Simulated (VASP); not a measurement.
A 71-atom supercell of AlN (wurtzite) holds C on the N site with a neighbouring Al vacancy in charge state -1. It is relaxed twice in PBE, with the total moment held at 1 and at 3 μB, and each energy is then computed at that fixed geometry. The numbers are results of HSE06 screened hybrid, VASP's PBE PAW potentials (set 64) (plane waves; VASP), not measurements. Numerical set-up: PREC = Normal, LREAL = Auto, ISYM = 0, NELECT = 285.0, EDIFF = 1E-5, 400 eV cut-off, 1×1×1 Γ-centred mesh, Gaussian smearing of 0.050 eV, potentials Al N C.

The cell is charged, with a uniform compensating background. The supercell is sampled at Γ alone, which is coarse: total energies, pressure and levels can be off, energies of defects by several tenths of an eV.

### Question
Which spin state lies lower, and by how much?

### Answer
The state with 1 μB lies lower, by 0.43 eV.

The cell is a supercell with a defect, built from AlN (wurtzite). The cell's shape and the atoms' positions come from PBE, and were not relaxed again in HSE06.
